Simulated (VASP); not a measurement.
These are PBE GGA, VASP's PBE PAW potentials (set 64) (plane waves; VASP) values and carry that method's errors.

VASP ran on this input.

### POSCAR
```
NbC
1
    0.0000000000     2.2797000000     2.2797000000
    2.2797000000     0.0000000000     2.2797000000
    2.2797000000     2.2797000000     0.0000000000
Nb C
1 1
Direct
  0.0000000000   0.0000000000   0.0000000000
  0.5000000000   0.5000000000   0.5000000000
```

### INCAR
```
SYSTEM = NbC
PREC = Accurate
ENCUT = 520
EDIFF = 1E-4
NELM = 100
ALGO = Normal
LREAL = .FALSE.
LASPH = .TRUE.
ISMEAR = 1
SIGMA = 0.1
GGA = PE
LMAXMIX = 4
LWAVE = .FALSE.
LCHARG = .FALSE.
ISIF = 2
```

KPOINTS:
```
Automatic mesh
0
Gamma
12 12 12
0 0 0
```

POTCAR, in this order: Nb_sv C (PBE.64 set). Program: vasp_std.

Output

OUTCAR:
```
 ion  position               nearest neighbor table
   1  0.000  0.000  0.000-   2 2.28   2 2.28   2 2.28   2 2.28   2 2.28   2 2.28
   2  0.500  0.500  0.500-   1 2.28   1 2.28   1 2.28   1 2.28   1 2.28   1 2.28
  LATTYP: Found a face centered cubic cell.
 ALAT       =     4.5594000000
 Subroutine PRICEL returns:
 Original cell was already a primitive cell.
 Subroutine GETGRP returns: Found 48 space group operations
The static configuration has the point symmetry O_h .
The dynamic configuration has the point symmetry O_h .
 Subroutine INISYM returns: Found 48 space group operations
 Subroutine IBZKPT returns following result:
 Found     72 irreducible k-points:

 Following reciprocal coordinates:
            Coordinates               Weight
  0.000000  0.000000  0.000000      1.000000
  0.083333  0.000000  0.000000      8.000000
  0.166667  0.000000  0.000000      8.000000
  0.250000  0.000000  0.000000      8.000000
  0.333333  0.000000  0.000000      8.000000
  0.416667  0.000000  0.000000      8.000000
  0.500000  0.000000  0.000000      4.000000
  0.083333  0.083333  0.000000      6.000000
  0.166667  0.083333  0.000000     24.000000
...
```

### OSZICAR
```
       N       E                     dE             d eps       ncg     rms          rms(c)
DAV:   1     0.147920283493E+03    0.14792E+03   -0.92496E+03  1728   0.141E+03
DAV:   2    -0.142178710109E+02   -0.16214E+03   -0.15513E+03  1976   0.490E+02
DAV:   3    -0.237433308012E+02   -0.95255E+01   -0.91819E+01  2544   0.948E+01
DAV:   4    -0.242926795426E+02   -0.54935E+00   -0.54617E+00  2568   0.225E+01
DAV:   5    -0.243186450308E+02   -0.25965E-01   -0.25868E-01  2668   0.404E+00    0.124E+01
DAV:   6    -0.206794223188E+02    0.36392E+01   -0.20724E+01  2668   0.384E+01    0.394E+00
DAV:   7    -0.204943141756E+02    0.18511E+00   -0.10020E+00  2556   0.102E+01    0.214E+00
DAV:   8    -0.204876813505E+02    0.66328E-02   -0.13327E-01  2528   0.428E+00    0.701E-01
DAV:   9    -0.204849968456E+02    0.26845E-02   -0.18913E-02  2624   0.147E+00    0.325E-01
DAV:  10    -0.204853211764E+02   -0.32433E-03   -0.10961E-03  2388   0.447E-01    0.801E-02
DAV:  11    -0.204852902693E+02    0.30907E-04   -0.26227E-04  1976   0.144E-01
   1 F= -.20485290E+02 E0= -.20484798E+02  d E =-.147597E-02
```

**OUTCAR**
```
------------------------ aborting loop because EDIFF is reached ----------------------------------------
  FORCE on cell =-STRESS in cart. coord.  units (eV):
  Direction    XX          YY          ZZ          XY          YZ          ZX
  --------------------------------------------------------------------------------------
  Total       -2.0458877     -2.0458877     -2.0458877      0.0000000     -0.0000000      0.0000000
  in kB     -138.3341132   -138.3341132   -138.3341132      0.0000000     -0.0000000      0.0000000
  external PRESSURE =    -138.3341132 kB  Pullay stress =       0.0000000 kB
  volume of cell :       23.70
      direct lattice vectors                 reciprocal lattice vectors
     0.000000000  2.279700000  2.279700000    -0.219327104  0.219327104  0.219327104
     2.279700000  0.000000000  2.279700000     0.219327104 -0.219327104  0.219327104
     2.279700000  2.279700000  0.000000000     0.219327104  0.219327104 -0.219327104
  FREE ENERGIE OF THE ION-ELECTRON SYSTEM (eV)
  ---------------------------------------------------
  free  energy   TOTEN  =       -20.4852902693 eV

  energy  without entropy=      -20.4838142968  energy(sigma->0) =      -20.48479828
```
(Selected blocks of OUTCAR.)

### OUTCAR
```
 val. band max:       11.7384691812   @ k =  -0.4167   0.3333   0.0833

 cond. band min:      11.7478437421   @ k =   0.3333   0.0833   0.0000


 Fermi energy:        11.7460888218

 k-point     1 :       0.0000    0.0000    0.0000
  band No.  band energies     occupation
      1     -44.1511      2.00000
      2     -19.8961      2.00000
      3     -19.8961      2.00000
      4     -19.8961      2.00000
      5      -1.4104      2.00000
      6      10.5075      2.00000
      7      10.5075      2.00000
      8      10.5075      2.00000
      9      11.5421      2.01400
     10      11.5421      2.01400
     11      11.5421      2.01400
     12      12.0194     -0.00077

 k-point     2 :       0.0833    0.0000    0.0000
  band No.  band energies     occupation
      1     -44.1458      2.00000
      2     -19.9438      2.00000
      3     -19.9008      2.00000
      4     -19.9008      2.00000
      5      -1.2501      2.00000
      6       9.8073      2.00000
      7      10.1298      2.00000
      8      10.1298      2.00000
      9      10.9388      2.00000
     10      10.9388      2.00000
     11      11.9024     -0.04958
     12      13.3209     -0.00000

 k-point     3 :       0.1667    0.0000    0.0000
  band No.  band energies     occupation
      1     -44.1310      2.00000
      2     -20.0720      2.00000
      3     -19.9134      2.00000
      4     -19.9134      2.00000
      5      -0.7923      2.00000
      6       8.5758      2.00000
      7       9.0585      2.00000
      8       9.0585      2.00000
      9      11.2790      2.00000
     10      11.2790      2.00000
     11      12.3350     -0.00000
     12      14.9790      0.00000

 k-point     4 :       0.2500    0.0000    0.0000
  band No.  band energies     occupation
      1     -44.1108      2.00000
      2     -20.2428      2.00000
      3     -19.9304      2.00000
      4     -19.9304      2.00000
      5      -0.1022      2.00000
      6       7.2650      2.00000
...
```

The compound is NbC in the rock salt structure. The cell was not relaxed at this level. The run is one of a series of settings (EDIFF = 1E-4 against the base run), some of them coarse on purpose. The electron count is odd and the run is not spin-polarised, which forces a metal.
